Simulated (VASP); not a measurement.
Given:

```yaml
crystal:
  lattice:
    - [0.00000, 2.71888, 2.71888]
    - [2.67870, 0.04018, 2.67870]
    - [2.67870, 2.67870, 0.04018]
  atoms:
    - { symbol: Co, position: [0.00000, 0.00000, 0.00000] }
    - { symbol: Si, position: [0.25000, 0.25000, 0.25000] }
    - { symbol: Si, position: [0.75000, 0.75000, 0.75000] }
```

Level of theory: PBE GGA, VASP's PBE PAW potentials (set 64) (plane waves; VASP). Run with 480 eV cut-off, 10×10×10 Γ-centred mesh, first-order Methfessel-Paxton smearing of 0.10 eV, potentials Co Si.

### Question
Estimate the energy per atom (σ→0), largest force, band gap (on the k-mesh) with the smallest direct gap where there is one.

### Answer

```json
{
 "band gap (on the k-mesh)": "none (metal, semimetal or under 0.01 eV)",
 "energy per atom (σ→0)": "-6.426 eV/atom",
 "largest_force": "0.258 eV/Å"
}
```

Total energies compare only between runs with the same potentials, cut-off and functional.

The compound is CoSi2 in the fluorite structure. This cell was strained or had an atom moved on purpose. The run is not spin-polarised, so no magnetic state was tried. The electron count is odd and the run is not spin-polarised, which forces a metal.
